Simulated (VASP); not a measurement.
# NdN (F-43m) in VASP: notebook, part 2 of 2

VASP 6.6.1. The steps go on from the part before.

## (3) Single point, PBE

This run uses another cell than the first one, of 22.84 Å³/atom.

Input file INCAR:

```
SYSTEM = NdN
PREC = Accurate
ENCUT = 600
EDIFF = 1E-6
ISMEAR = 0
SIGMA = 0.1
LREAL = .FALSE.
LASPH = .TRUE.
NELM = 200
ALGO = Normal
ISIF = 2
LWAVE = .FALSE.
LCHARG = .FALSE.
GGA = PE
NBANDS = 15
GGA_COMPAT = .FALSE.
LMAXMIX = 6
```

Input file KPOINTS:

```
regular mesh
0
G
  6 6 6
  0 0 0
```

Input file POSCAR:

```
NdN
1.0
    0.0000000000      2.8372889400      2.8372889400
    2.8372889400      0.0000000000      2.8372889400
    2.8372889400      2.8372889400      0.0000000000
Nd N
1 1
Direct
    0.0000000000      0.0000000000      0.0000000000
    0.7500000000      0.7500000000      0.7500000000
```

Potentials or basis: VASP PAW PBE potentials, release 64 (Nd_3, N), 4f in core.

Run with:

```bash
$ cat potpaw_PBE.64/Nd_3/POTCAR potpaw_PBE.64/N/POTCAR > POTCAR
$ mpirun -np 1 vasp_std > vasp.out
```

OUTCAR:

```text
SYSTEM = NdN
   PREC = Accurate
   ENCUT = 600
   EDIFF = 1E-6
   ISMEAR = 0
   LREAL = .FALSE.
   LASPH = .TRUE.
   NELM = 200
   ISIF = 2
   GGA = PE

 ion  position               nearest neighbor table
   1  0.000  0.000  0.000-   2 2.46   2 2.46   2 2.46   2 2.46
   2  0.750  0.750  0.750-   1 2.46   1 2.46   1 2.46   1 2.46

  LATTYP: Found a face centered cubic cell.
 ALAT       =     5.6745778800

  Lattice vectors:

 A1 = (   0.0000000000,   2.8372889400,   2.8372889400)
 A2 = (   2.8372889400,   0.0000000000,   2.8372889400)
 A3 = (   2.8372889400,   2.8372889400,   0.0000000000)

Analysis of symmetry for initial positions (statically):
=====================================================================
 Subroutine PRICEL returns:
 Original cell was already a primitive cell.

 Routine SETGRP: Setting up the symmetry group for a
 face centered cubic supercell.

 Subroutine GETGRP returns: Found 24 space group operations
 (whereof 24 operations were pure point group operations)
 out of a pool of 48 trial point group operations.

The static configuration has the point symmetry T_d .

Analysis of symmetry for dynamics (positions and initial velocities):
=====================================================================
 Subroutine PRICEL returns:
 Original cell was already a primitive cell.

 Routine SETGRP: Setting up the symmetry group for a
 face centered cubic supercell.

 Subroutine GETGRP returns: Found 24 space group operations
 (whereof 24 operations were pure point group operations)
 out of a pool of 48 trial point group operations.

The dynamic configuration has the point symmetry T_d .

 Subroutine INISYM returns: Found 24 space group operations
 (whereof 24 operations are pure point group operations),
 and found     1 'primitive' translations

----------------------------------------------------------------------------------------

                                     Primitive cell

  volume of cell :      45.6815

  direct lattice vectors                    reciprocal lattice vectors
     0.000000000  2.837288940  2.837288940    -0.176224562  0.176224562  0.176224562
     2.837288940  0.000000000  2.837288940     0.176224562 -0.176224562  0.176224562
     2.837288940  2.837288940  0.000000000     0.176224562  0.176224562 -0.176224562

  length of vectors
     4.012532499  4.012532499  4.012532499     0.305229894  0.305229894  0.305229894

  position of ions in fractional coordinates (direct lattice)
     0.000000000  0.000000000  0.000000000
     0.750000000  0.750000000  0.750000000

  ion indices of the primitive-cell ions
   primitive index   ion index
                 1           1
                 2           2

----------------------------------------------------------------------------------------

 KPOINTS: regular mesh

Automatic generation of k-mesh.
 Grid dimensions read from file:
 generate k-points for:    6    6    6

 Generating k-lattice:

  Cartesian coordinates                     Fractional coordinates (reciprocal lattice)
[... 21 lines left out ...]
  0.166667  0.166667  0.000000      6.000000
  0.333333  0.166667  0.000000     24.000000
[... 8 lines left out ...]
 -0.333333  0.333333  0.166667     24.000000
 -0.333333  0.500000  0.166667     12.000000
   k-points           NKPTS =     16   k-points in BZ     NKDIM =     16   number of bands    NBANDS=     15
   number of dos      NEDOS =    301   number of ions     NIONS =      2
   total plane-waves  NPLWV =  32768
   dimension x,y,z NGX =    32 NGY =   32 NGZ =   32
   dimension x,y,z NGXF=    64 NGYF=   64 NGZF=   64
   ions per type =               1   1
   NGX,Y,Z   is equivalent  to a cutoff of  13.26, 13.26, 13.26 a.u.
   NGXF,Y,Z  is equivalent  to a cutoff of  26.52, 26.52, 26.52 a.u.
 SYSTEM =  NdN
   PREC   = accura    normal or accurate (medium, high low for compatibility)
   ISTART =      0    job   : 0-new  1-cont  2-samecut
   ICHARG =      2    charge: 1-file 2-atom 10-const
   ISPIN  =      1    spin polarized calculation?
   LNONCOLLINEAR =      F non collinear calculations
   LSORBIT =      F    spin-orbit coupling
   LASPH  =      T    aspherical Exc in radial PAW
   ENCUT  =  600.0 eV  44.10 Ry    6.64 a.u.   8.01  8.01  8.01*2*pi/ulx,y,z
   NELM   =    200;   NELMIN=  2; NELMDL= -5     # of ELM steps
   EDIFF  = 0.1E-05   stopping-criterion for ELM
   LREAL  =      F    real-space projection
   EDIFFG = 0.1E-04   stopping-criterion for IOM
   NSW    =      0    number of steps for IOM
   IBRION =     -1    ionic relax: 0-MD 1-quasi-New 2-CG
   NFREE  =      0    steps in history (QN), initial steepest desc. (CG)
   ISIF   =      2    stress and relaxation
   ISYM   =      2    0-nonsym 1-usesym 2-fastsym
   POTIM  = 0.5000    time-step for ionic-motion
   TEBEG  =    0.0;   TEEND  =   0.0 temperature during run
   PSTRESS=    0.0 pullay stress
   NELECT =      16.0000    total number of electrons
   NUPDOWN=      -1.0000    fix difference up-down
   EMIN   =  10.00;   EMAX   =-10.00  energy-range for DOS
   EFERMI =   0.00;   METHOD = LEGACY
   ISMEAR =     0;   SIGMA  =   0.10  broadening in eV -4-tet -1-fermi 0-gaus
   EFERMI_NEDOS =   21; number of points for ismear=-14 and -15
   IALGO  =     38    algorithm
   IMIX   =      4    mixing-type and parameters
     AMIX     =   0.40;   BMIX     =  1.00
     AMIX_MAG =   1.60;   BMIX_MAG =  1.00
  volume/ion in A,a.u.               =      22.84       154.14
  Fermi-wavevector in a.u.,A,eV,Ry     =   1.153988  2.180721 18.118717  1.331688
  Thomas-Fermi vector in A             =   2.290628
   LORBIT       =      0    0 simple, 1 ext, 2 COOP (PROOUT), +10 PAW based schemes
   GGA     = PE    functional components
   LHFCALC =     F    Hartree Fock is set to
   AEXX    =    0.0000 exact exchange contribution
   IVDW    =     0    specifies the selected vdW correction
   LEPSILON=     F    determine dielectric tensor
   LRPA    =     F    only Hartree local field effects (RPA)
 non-spin polarized calculation
 Gauss-broadening in eV      SIGMA  =   0.10
  energy-cutoff  :      600.00
  volume of cell :       45.68
 maximum number of plane-waves:      1544
   NGX = 17   NGY = 17   NGZ = 17

 number of electron      15.9999999 magnetization

 Free energy of the ion-electron system (eV)
  ---------------------------------------------------
  ext. energy  EPLUGINS =         0.00000000
  ---------------------------------------------------
  free energy    TOTEN  =       -15.40914982 eV

  energy without entropy =      -15.40914982  energy(sigma->0) =      -15.40914982

 E-fermi :   2.2480     XC(G=0):  -9.3603

 val. band max:        1.7988750680   @ k =   0.5000   0.5000   0.0000
 cond. band min:       3.2506034221   @ k =   0.0000   0.0000   0.0000
 fundamental gap:      1.4517283541
 Fermi energy:         2.2480045485

 k-point     1 :       0.0000    0.0000    0.0000
  band No.  band energies     occupation
      1     -34.5214      2.00000
      2     -15.4579      2.00000
      3     -15.4579      2.00000
      4     -15.4579      2.00000
      5      -9.7405      2.00000
      6       0.2255      2.00000
      7       0.2255      2.00000
      8       0.2255      2.00000
      9       3.2506      0.00000
     10       6.4294      0.00000
     11       6.4294      0.00000
     12       9.1350      0.00000
     13       9.1350      0.00000
     14       9.1350      0.00000
[... 257 lines left out ...]
      2     -16.1902      2.00000
      3     -15.7716      2.00000
      4     -15.6828      2.00000
      5      -8.8153      2.00000
      6       0.0408      2.00000
      7       1.2656      2.00000
      8       1.7670      2.00000
      9       3.8476      0.00000
     10       5.5931      0.00000
     11       7.4692      0.00000
     12       8.4667      0.00000
     13       9.5658      0.00000
     14      12.3403      0.00000
     15      12.6488      0.00000

------------------------ aborting loop because EDIFF is reached ----------------------------------------

  FORCE on cell =-STRESS in cart. coord.  units (eV):
  Direction    XX          YY          ZZ          XY          YZ          ZX
  --------------------------------------------------------------------------------------
  -------------------------------------------------------------------------------------
  Total       -2.0452792     -2.0452792     -2.0452792      0.0000000      0.0000000      0.0000000
  in kB      -71.7335796    -71.7335796    -71.7335796      0.0000000      0.0000000      0.0000000
  external PRESSURE =     -71.7335796 kB  Pullay stress =       0.0000000 kB

 VOLUME and BASIS-vectors are now :
 -----------------------------------------------------------------------------
  energy-cutoff  :      600.00
  volume of cell :       45.68
      direct lattice vectors                 reciprocal lattice vectors
     0.000000000  2.837288940  2.837288940    -0.176224562  0.176224562  0.176224562
     2.837288940  0.000000000  2.837288940     0.176224562 -0.176224562  0.176224562
     2.837288940  2.837288940  0.000000000     0.176224562  0.176224562 -0.176224562

 POSITION                                       TOTAL-FORCE (eV/Angst)
 -----------------------------------------------------------------------------------
      0.00000      0.00000      0.00000         0.000000      0.000000      0.000000
      4.25593      4.25593      4.25593        -0.000000     -0.000000     -0.000000
 -----------------------------------------------------------------------------------
    total drift:                                0.000000      0.000000      0.000000

  FREE ENERGIE OF THE ION-ELECTRON SYSTEM (eV)
  ---------------------------------------------------
  free  energy   TOTEN  =       -15.4091498237 eV

  energy  without entropy=      -15.4091498237  energy(sigma->0) =      -15.40914982
```

OSZICAR:

```text
N       E                     dE             d eps       ncg     rms          rms(c)
DAV:   1     0.105856782130E+03    0.10586E+03   -0.86434E+03   480   0.113E+03
DAV:   2    -0.134302653761E+02   -0.11929E+03   -0.10838E+03   641   0.250E+02
DAV:   3    -0.188546867164E+02   -0.54244E+01   -0.53729E+01   615   0.545E+01
DAV:   4    -0.190730458200E+02   -0.21836E+00   -0.21833E+00   690   0.916E+00
DAV:   5    -0.190738511791E+02   -0.80536E-03   -0.80535E-03   608   0.633E-01    0.115E+01
DAV:   6    -0.158933132081E+02    0.31805E+01   -0.11938E+01   585   0.270E+01    0.682E+00
DAV:   7    -0.154536334603E+02    0.43968E+00   -0.10894E+00   572   0.839E+00    0.278E+00
DAV:   8    -0.154047362789E+02    0.48897E-01   -0.15936E-01   501   0.344E+00    0.608E-01
DAV:   9    -0.154075875655E+02   -0.28513E-02   -0.83351E-03   790   0.601E-01    0.355E-01
DAV:  10    -0.154091535186E+02   -0.15660E-02   -0.11237E-03   494   0.254E-01    0.945E-02
DAV:  11    -0.154091330214E+02    0.20497E-04   -0.12495E-04   662   0.944E-02    0.239E-02
DAV:  12    -0.154091494236E+02   -0.16402E-04   -0.30600E-05   501   0.433E-02    0.189E-02
DAV:  13    -0.154091498237E+02   -0.40016E-06   -0.26344E-06   627   0.107E-02
   1 F= -.15409150E+02 E0= -.15409150E+02  d E =-.300182E-11
```

Run time: 27 s. Hardware: 1 thread of Intel Xeon 8259CL, shared host; peak memory 0.15 GiB.

Results:

```yaml
Free_energy: -15.4091 eV
Pressure: -7.2 GPa
Band_gap_on_the_k_mesh: 1.45 eV (least direct gap 2.07 eV)
```

Levels at points of the mesh, in eV from the valence-band top:
```
           k point  band 6  band 7  band 8  band 9  band 10  band 11
(0.00, 0.00, 0.00)   -1.57   -1.57   -1.57    1.45     4.63     4.63
(0.50, 0.00, 0.00)   -1.09   -1.09   -1.05    3.46     4.91     4.91
(0.50, 0.50, 0.00)   -2.29    0.00    0.00    2.07     4.27     6.12
```

Caveat: the cell stands under tension; spin-orbit coupling is left out, which moves the levels of the heavy elements; the 4f electrons are frozen in the core, so they carry no moment and show no levels. Spin polarisation is off, so any magnetic state and its effect on volume and gap are missing.
